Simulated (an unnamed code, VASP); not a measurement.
# GeCl2 in two plane-wave programs, part 2 of 2

Aim: how closely do two programs agree when they are given the same cell, functional and k mesh? The cell is generated by rule, not measured, and may not be a known phase. The cell is taken from a series of runs on this material, whose earlier steps may have relaxed, scaled, displaced or heated it; both programs get it as it stands.

VASP 6.6.1 and the unnamed code.

So far: The structure; the unnamed code: zone-centre phonons, PBEsol.

**3. VASP: zone-centre phonons, PBEsol**

Level of this step: PBEsol; plane waves and PAW (Ge_d, Cl); invented cell (VASP).

The same cell, functional and mesh now go to VASP, with its own data sets.

Lines of VASP's logs that name or quote its potential files are left out.

File INCAR:

```
SYSTEM = GeCl2
PREC = Accurate
ENCUT = 500
EDIFF = 1E-08
NELM = 120
ISMEAR = 0
SIGMA = 0.01
LREAL = .FALSE.
ALGO = Normal
GGA = PS
NBANDS = 20
LORBIT = 11
LWAVE = .FALSE.
LCHARG = .FALSE.
ISIF = 2
IBRION = 8
LASPH = .TRUE.
GGA_COMPAT = .FALSE.
EFERMI = MIDGAP
KPAR = 2
```

File POSCAR:

```
GeCl2
1.0
    3.7024191924      0.0000030466      0.0000000000
   -1.8512122346      3.2063875528      0.0000000000
    0.0000000000      0.0000000000      7.3641441205
Ge Cl
1 2
Direct
    0.0000000000      0.0000000000      0.0000000000
    0.3333333333      0.6666666667      0.2215511857
    0.3333333333      0.6666666667      0.7784488143
```

File KPOINTS:

```
Automatic mesh
0
Gamma
6 6 4
0 0 0
```

Potentials, in the order of the species: Ge_d and Cl (PBE family, release 64).

On the command line:

```console
$ mpirun -np 2 vasp_std
```

Numbers of over 12 decimals in the logs are rounded to 6 here.

The log of the run:

```text
[banner, memory and clock lines left out]
running    2 mpi-ranks, on    1 nodes
 distrk:  each k-point on    1 cores,    2 groups
 distr:  one band on    1 cores,    1 groups

 POSCAR found type information on POSCAR GeCl
 POSCAR found :  2 types and       3 ions
|                                                                             |
|               ----> ADVICE to this user running VASP <----                  |
|                                                                             |
|     You enforced a specific xc type in the INCAR file but a different       |
|     [... a line on the potential file left out ...]
|     I HOPE YOU KNOW WHAT YOU ARE DOING!                                     |
|                                                                             |

 LDA part: xc-table for (Slater+PW92), standard interpolation
 POSCAR, INCAR and KPOINTS ok, starting setup
 FFT: planning ... GRIDC
 FFT: planning ... GRID_SOFT
 FFT: planning ... GRID
 WAVECAR not read
 entering main loop
       N       E                     dE             d eps       ncg     rms          rms(c)
DAV:   1     0.237211811020E+03    0.23721E+03   -0.13235E+04  1004   0.223E+03
DAV:   2     0.206047589019E+02   -0.21661E+03   -0.20806E+03  1012   0.558E+02
DAV:   3    -0.999326859574E+01   -0.30598E+02   -0.30373E+02   976   0.136E+02
DAV:   4    -0.112175254076E+02   -0.12243E+01   -0.12227E+01  1024   0.315E+01
DAV:   5    -0.112555963537E+02   -0.38071E-01   -0.38067E-01  1148   0.552E+00    0.603E+00
DAV:   6    -0.108534365087E+02    0.40216E+00   -0.11662E+00  1136   0.729E+00    0.370E+00
DAV:   7    -0.108392057806E+02    0.14231E-01   -0.19513E-01  1068   0.218E+00    0.161E+00
DAV:   8    -0.108381132743E+02    0.10925E-02   -0.29373E-02  1128   0.166E+00    0.135E-01
DAV:   9    -0.108376650726E+02    0.44820E-03   -0.44999E-03  1128   0.535E-01    0.122E-01
DAV:  10    -0.108378274093E+02   -0.16234E-03   -0.43558E-04   960   0.138E-01    0.563E-02
DAV:  11    -0.108378788513E+02   -0.51442E-04   -0.81093E-05   956   0.711E-02    0.160E-02
DAV:  12    -0.108378859227E+02   -0.70714E-05   -0.15683E-05   984   0.240E-02    0.991E-03
DAV:  13    -0.108378874162E+02   -0.14935E-05   -0.28492E-06   944   0.135E-02    0.406E-03
DAV:  14    -0.108378874734E+02   -0.57260E-07   -0.61277E-07   988   0.450E-03    0.103E-03
DAV:  15    -0.108378875562E+02   -0.82724E-07   -0.11515E-07   888   0.215E-03    0.147E-03
DAV:  16    -0.108378875973E+02   -0.41184E-07   -0.10842E-08   836   0.677E-04    0.144E-04
DAV:  17    -0.108378876090E+02   -0.11706E-07   -0.11307E-09   616   0.286E-04    0.217E-04
DAV:  18    -0.108378876044E+02    0.46384E-08   -0.24598E-10   584   0.140E-04
   1 F= -.10837888E+02 E0= -.10837888E+02  d E =0.000000E+00
 Linear response reoptimize wavefunctions to high precision
DAV:   1    -0.108378876037E+02    0.68258E-09   -0.70970E-11   636   0.874E-05
DAV:   2    -0.108378876037E+02    0.45475E-10   -0.31831E-11   552   0.436E-05
 Linear response DOF=           4
 Linear response progress:
  Degree of freedom:   1/  4
       N       E                     dE             d eps       ncg     rms          rms(c)
RMM:   1    -0.187300488246E+00   -0.18730E+00    0.36018E+00  2707   0.389E+01
RMM:   2    -0.192662647082E+00   -0.53622E-02   -0.98227E-03  4468   0.689E-01    0.702E-02
RMM:   3    -0.192362424736E+00    0.30022E-03   -0.50443E-04  4704   0.193E-01    0.387E-02
RMM:   4    -0.192029435326E+00    0.33299E-03   -0.55637E-05  5019   0.872E-02    0.896E-03
RMM:   5    -0.192021422740E+00    0.80126E-05    0.29947E-06  5208   0.291E-02    0.208E-03
RMM:   6    -0.192028081082E+00   -0.66583E-05    0.29350E-06  5178   0.111E-02    0.443E-04
RMM:   7    -0.192029548538E+00   -0.14675E-05    0.22948E-06  5279   0.445E-03    0.203E-04
RMM:   8    -0.192031069557E+00   -0.15210E-05    0.90228E-07  5336   0.199E-03    0.601E-05
RMM:   9    -0.192031596381E+00   -0.52682E-06    0.71347E-07  5426   0.912E-04    0.276E-05
RMM:  10    -0.192032114602E+00   -0.51822E-06    0.38427E-07  5352   0.475E-04    0.998E-06
RMM:  11    -0.192032009575E+00    0.10503E-06    0.29284E-07  5282   0.273E-04    0.132E-05
RMM:  12    -0.192032003363E+00    0.62120E-08    0.18174E-07  5490   0.175E-04    0.198E-05
RMM:  13    -0.192032022414E+00   -0.19051E-07    0.12674E-07  5415   0.120E-04    0.212E-05
RMM:  14    -0.192032075030E+00   -0.52616E-07    0.81013E-08  5380   0.911E-05    0.180E-05
RMM:  15    -0.192032107132E+00   -0.32102E-07    0.63033E-08  5458   0.743E-05    0.160E-05
RMM:  16    -0.192032121510E+00   -0.14378E-07    0.47868E-08  5106   0.641E-05    0.151E-05
RMM:  17    -0.192032128213E+00   -0.67027E-08    0.49603E-08  4444   0.578E-05    0.149E-05
 first order change of Fermi-energy   0.18753E-05
 force on displaced ion       1 direction 1 :  -0.967   0.000   0.000
 Linear response progress:
  Degree of freedom:   2/  4
       N       E                     dE             d eps       ncg     rms          rms(c)
RMM:   1    -0.201788818684E+00   -0.20179E+00    0.36548E+00  1142   0.396E+01
RMM:   2    -0.206396465112E+00   -0.46076E-02   -0.97837E-03  1704   0.684E-01    0.164E-01
RMM:   3    -0.205133192992E+00    0.12633E-02   -0.14486E-03  1919   0.244E-01    0.131E-01
RMM:   4    -0.204837909381E+00    0.29528E-03   -0.19437E-04  1902   0.936E-02    0.758E-02
RMM:   5    -0.204691457571E+00    0.14645E-03   -0.13352E-04  1876   0.656E-02    0.182E-02
RMM:   6    -0.204780176977E+00   -0.88719E-04   -0.51135E-06  2002   0.203E-02    0.499E-03
RMM:   7    -0.204804005324E+00   -0.23828E-04   -0.28079E-06  1955   0.824E-03    0.150E-03
RMM:   8    -0.204803361630E+00    0.64369E-06    0.31060E-07  1902   0.379E-03    0.260E-04
RMM:   9    -0.204806157264E+00   -0.27956E-05   -0.11866E-07  2119   0.154E-03    0.147E-04
RMM:  10    -0.204807627602E+00   -0.14703E-05   -0.35768E-07  2043   0.604E-04    0.608E-05
RMM:  11    -0.204807429808E+00    0.19779E-06   -0.33780E-07  2103   0.265E-04    0.373E-05
RMM:  12    -0.204807566046E+00   -0.13624E-06   -0.48572E-08  2086   0.131E-04    0.199E-05
RMM:  13    -0.204807708044E+00   -0.14200E-06   -0.97064E-08  2005   0.841E-05    0.723E-06
RMM:  14    -0.204807678965E+00    0.29079E-07    0.69414E-09  2068   0.561E-05    0.187E-06
RMM:  15    -0.204807678432E+00    0.53316E-09   -0.23963E-08  2191   0.434E-05    0.111E-06
 first order change of Fermi-energy  -0.38146E-04
 force on displaced ion       1 direction 3 :  -0.000  -0.000  -9.325
 Linear response progress:
  Degree of freedom:   3/  4
       N       E                     dE             d eps       ncg     rms          rms(c)
RMM:   1    -0.187215582233E+00   -0.18722E+00    0.12601E-02  6875   0.221E+00
RMM:   2    -0.186887180821E+00    0.32840E-03   -0.87780E-03  5600   0.549E-01    0.763E-02
RMM:   3    -0.187321483903E+00   -0.43430E-03   -0.28764E-04  5874   0.109E-01    0.332E-02
RMM:   4    -0.187615126073E+00   -0.29364E-03   -0.24293E-05  5949   0.313E-02    0.911E-03
RMM:   5    -0.187676581957E+00   -0.61456E-04   -0.20478E-06  6165   0.980E-03    0.381E-03
RMM:   6    -0.187652944335E+00    0.23638E-04   -0.59361E-07  5938   0.389E-03    0.126E-03
RMM:   7    -0.187664088973E+00   -0.11145E-04   -0.13375E-07  6032   0.129E-03    0.679E-04
RMM:   8    -0.187663668135E+00    0.42084E-06   -0.19934E-07  6142   0.457E-04    0.861E-05
RMM:   9    -0.187662556971E+00    0.11112E-05   -0.20202E-07  6260   0.209E-04    0.357E-05
RMM:  10    -0.187662214414E+00    0.34256E-06   -0.43348E-07  6286   0.132E-04    0.181E-05
RMM:  11    -0.187662382105E+00   -0.16769E-06   -0.36306E-07  6395   0.104E-04    0.813E-06
RMM:  12    -0.187662369387E+00    0.12718E-07   -0.91138E-10  6389   0.920E-05    0.202E-06
RMM:  13    -0.187662376837E+00   -0.74503E-08   -0.37945E-08  5634   0.888E-05    0.629E-07
 first order change of Fermi-energy  -0.10435E-04
 force on displaced ion       2 direction 1 :  -0.924  -0.000   0.000
 Linear response progress:
  Degree of freedom:   4/  4
       N       E                     dE             d eps       ncg     rms          rms(c)
RMM:   1    -0.221483055051E+00   -0.22148E+00    0.45000E-03  2081   0.226E+00
RMM:   2    -0.219988156219E+00    0.14949E-02   -0.94859E-03  1820   0.525E-01    0.151E-01
RMM:   3    -0.219927735101E+00    0.60421E-04   -0.52539E-04  1795   0.139E-01    0.813E-02
RMM:   4    -0.219966249863E+00   -0.38515E-04   -0.37334E-05  1949   0.371E-02    0.384E-02
RMM:   5    -0.220001736800E+00   -0.35487E-04   -0.17332E-05  1850   0.236E-02    0.904E-03
RMM:   6    -0.219971241502E+00    0.30495E-04   -0.12004E-06  1947   0.694E-03    0.365E-03
RMM:   7    -0.219963422049E+00    0.78195E-05   -0.17517E-07  1900   0.261E-03    0.972E-04
RMM:   8    -0.219968200138E+00   -0.47781E-05   -0.10476E-07  1888   0.142E-03    0.369E-04
RMM:   9    -0.219968646667E+00   -0.44653E-06    0.11961E-08  1896   0.609E-04    0.102E-04
RMM:  10    -0.219967730953E+00    0.91571E-06    0.20485E-09  1989   0.279E-04    0.250E-05
RMM:  11    -0.219967969831E+00   -0.23888E-06   -0.13556E-07  1961   0.134E-04    0.125E-05
RMM:  12    -0.219967930107E+00    0.39724E-07    0.26767E-07  2018   0.101E-04    0.321E-06
RMM:  13    -0.219967920184E+00    0.99227E-08    0.10328E-09  2029   0.851E-05    0.179E-06
 first order change of Fermi-energy  -0.10668E+01
 force on displaced ion       2 direction 3 :  -0.000   0.000  -5.865
 Linear response finished
```

Parts of OUTCAR (step 3):

```text
ion  position               nearest neighbor table
   1  0.000  0.000  0.000-   2 2.69   3 2.69   2 2.69   3 2.69   2 2.69   3 2.69
   2  0.333  0.667  0.222-   1 2.69   1 2.69   1 2.69
   3  0.333  0.667  0.778-   1 2.69   1 2.69   1 2.69

  LATTYP: Found a hexagonal cell.
 ALAT       =     3.7024191924
 C/A-ratio  =     1.9890087367

 Subroutine GETGRP returns: Found 12 space group operations
 (whereof 12 operations were pure point group operations)

The static configuration has the point symmetry D_3h.

 Found     21 irreducible k-points:

   k-points           NKPTS =     21   k-points in BZ     NKDIM =     21   number of bands    NBANDS=     20

   dimension x,y,z NGX =    28 NGY =   28 NGZ =   54
   dimension x,y,z NGXF=    56 NGYF=   56 NGZF=  108

   ENCUT  =  500.0 eV  36.75 Ry    6.06 a.u.   6.75  6.75 13.43*2*pi/ulx,y,z

   NELECT =      28.0000    total number of electrons

 k-points in reciprocal lattice and weights: Automatic mesh
   0.00000000  0.00000000  0.00000000       0.007
   0.16666667  0.00000000  0.00000000       0.042
   0.33333333  0.00000000  0.00000000       0.042
   0.50000000  0.00000000  0.00000000       0.021
   0.16666667  0.16666667  0.00000000       0.042
   0.33333333  0.16666667  0.00000000       0.083
   0.33333333  0.33333333  0.00000000       0.014
   0.00000000  0.00000000  0.25000000       0.014
   0.16666667  0.00000000  0.25000000       0.083
[...]
0.33333333  0.16666667  0.50000000       0.083
   0.33333333  0.33333333  0.50000000       0.014

 average (electrostatic) potential at core
       1 -78.1152       2 -94.3769       3 -94.3769

  Total       -0.0301062     -0.0301062     -0.0203788     -0.0000000     -0.0000000      0.0000000
  in kB       -0.5517501     -0.5517501     -0.3734773     -0.0000000     -0.0000000      0.0000000
  external PRESSURE =      -0.4923258 kB  Pullay stress =       0.0000000 kB

  energy-cutoff  :      500.00
  volume of cell :       87.42
      direct lattice vectors                 reciprocal lattice vectors
     3.702419192  0.000003047  0.000000000     0.270093545  0.155938877  0.000000000
    -1.851212235  3.206387553  0.000000000    -0.000000257  0.311877310  0.000000000
     0.000000000  0.000000000  7.364144120     0.000000000  0.000000000  0.135793106

 POSITION                                       TOTAL-FORCE (eV/Angst)
 -----------------------------------------------------------------------------------
      0.00000      0.00000      0.00000         0.000000      0.000000      0.000000
     -0.00000      2.13759      1.63153        -0.000000      0.000000      0.006629
     -0.00000      2.13759      5.73261         0.000000     -0.000000     -0.006629
 -----------------------------------------------------------------------------------
    total drift:                                0.000000     -0.000000     -0.000000

 Eigenvectors and eigenvalues of the dynamical matrix
 ----------------------------------------------------

   1 f  =    7.986122 THz    50.178284 2PiTHz  266.388356 cm-1    33.027932 meV
             X         Y         Z           dx          dy          dz
      0.000000  0.000000  0.000000    -0.000000   -0.000000   -0.701513
     -0.000002  2.137593  1.631535    -0.000000   -0.000000    0.503925
     -0.000002  2.137593  5.732609     0.000000    0.000000    0.503925

   2 f  =    6.961950 THz    43.743219 2PiTHz  232.225640 cm-1    28.792297 meV
             X         Y         Z           dx          dy          dz
      0.000000  0.000000  0.000000    -0.000000   -0.000000    0.000000
     -0.000002  2.137593  1.631535    -0.000000   -0.000000    0.707107
     -0.000002  2.137593  5.732609     0.000000    0.000000   -0.707107

   3 f  =    3.102721 THz    19.494972 2PiTHz  103.495640 cm-1    12.831818 meV
             X         Y         Z           dx          dy          dz
      0.000000  0.000000  0.000000    -0.000000    0.000000   -0.000000
     -0.000002  2.137593  1.631535    -0.330149   -0.625301   -0.000000
     -0.000002  2.137593  5.732609     0.330149    0.625301   -0.000000

   4 f  =    3.102721 THz    19.494972 2PiTHz  103.495640 cm-1    12.831818 meV
             X         Y         Z           dx          dy          dz
      0.000000  0.000000  0.000000    -0.000000    0.000000    0.000000
     -0.000002  2.137593  1.631535    -0.625301    0.330149    0.000000
     -0.000002  2.137593  5.732609     0.625301   -0.330149    0.000000

   5 f  =    2.523528 THz    15.855792 2PiTHz   84.175821 cm-1    10.436467 meV
             X         Y         Z           dx          dy          dz
      0.000000  0.000000  0.000000    -0.333881   -0.632368   -0.000000
     -0.000002  2.137593  1.631535     0.230782    0.437100   -0.000000
     -0.000002  2.137593  5.732609     0.230782    0.437100   -0.000000

   6 f  =    2.523528 THz    15.855792 2PiTHz   84.175821 cm-1    10.436467 meV
             X         Y         Z           dx          dy          dz
      0.000000  0.000000  0.000000    -0.632368    0.333881    0.000000
     -0.000002  2.137593  1.631535     0.437100   -0.230782    0.000000
     -0.000002  2.137593  5.732609     0.437100   -0.230782    0.000000

   7 f/i=    0.015523 THz     0.097535 2PiTHz    0.517799 cm-1     0.064199 meV
             X         Y         Z           dx          dy          dz
      0.000000  0.000000  0.000000    -0.000000    0.000000   -0.712657
     -0.000002  2.137593  1.631535    -0.000000    0.000000   -0.496044
     -0.000002  2.137593  5.732609    -0.000000    0.000000   -0.496044

   8 f/i=    0.043671 THz     0.274390 2PiTHz    1.456693 cm-1     0.180607 meV
             X         Y         Z           dx          dy          dz
      0.000000  0.000000  0.000000     0.608247   -0.344485   -0.000000
     -0.000002  2.137593  1.631535     0.439986   -0.249189   -0.000000
     -0.000002  2.137593  5.732609     0.439986   -0.249189   -0.000000

   9 f/i=    0.043671 THz     0.274390 2PiTHz    1.456693 cm-1     0.180607 meV
             X         Y         Z           dx          dy          dz
      0.000000  0.000000  0.000000     0.344485    0.608247    0.000000
     -0.000002  2.137593  1.631535     0.249189    0.439986    0.000000
     -0.000002  2.137593  5.732609     0.249189    0.439986    0.000000

 ELASTIC MODULI CONTR FROM IONIC RELAXATION (kBar)
 Direction    XX          YY          ZZ          XY          YZ          ZX
 --------------------------------------------------------------------------------
 XX        -148.3557    -71.5398   -270.9356     -0.0000      0.0000     -0.0000
 YY         -71.5398   -148.3557   -270.9356     -0.0000     -0.0000     -0.0000
 ZZ        -270.9356   -270.9356   -667.6455     -0.0000     -0.0000     -0.0000
 XY          -0.0000     -0.0000     -0.0000    -38.4080     -0.0000      0.0000
 YZ           0.0000     -0.0000     -0.0000     -0.0000   -137.4041     -0.0000
 ZX          -0.0000     -0.0000     -0.0000      0.0000     -0.0000   -126.2312
 --------------------------------------------------------------------------------
```

**4. Differences**

Known differences besides the potentials themselves: fixed occupations in the unnamed code, narrow Gaussian smearing in VASP; VASP's run holds the zone centre alone; the cutoff is 420 eV in the unnamed code and 500 eV in VASP; the unnamed code makes its cores anew for this functional, VASP keeps those of its PBE data sets. Total energies have different zeros and are not compared.

The two programs side by side:

| quantity | unnamed code | VASP | difference |
| --- | --- | --- | --- |
| optical mode 1 to 2 (cm⁻¹) | 82.3 | 84.2 | -2.20 % |
| optical mode 3 to 4 (cm⁻¹) | 103.3 | 103.5 | -0.20 % |
| optical mode 5 (cm⁻¹) | 231.7 | 232.2 | -0.24 % |
| optical mode 6 (cm⁻¹) | 266.1 | 266.4 | -0.10 % |

Modes are paired by rising frequency, not by their patterns, so a pair may set unlike modes beside each other; they are those without the splitting of longitudinal modes.

**5. Summary of results**

```
r.m.s. difference of the optical zone-centre modes, each program's sorted by frequency (zone-centre phonons, PBEsol) : 1.1 cm⁻¹
difference in optical mode 1 to 2 (zone-centre phonons, PBEsol)                                                      : -2.2 %
```

In words: The r.m.s. difference of the optical zone-centre modes, each program's sorted by frequency is 1.1 cm⁻¹ (zone-centre phonons, PBEsol). Among the rows given in per cent, the largest difference of the zone-centre phonons, PBEsol pair is in optical mode 1 to 2, -2.2 %. How closely two codes agree says nothing of how well the functional describes the real material.

[Lines on the potential files, build, host, timing and source positions are cut from VASP's logs without a mark.]

[Logs are printed without paths, hosts, clocks, repeated set-up lines and the standing remarks that a program may print on its own settings, such as how far it seeks lower states.]

[Hosts, paths, dates, database ids (printed as entryN), source tags and the programs' standing remarks are cut or masked in the printed files.]

[VASP runs that did not converge can be left out without a line of their own.]
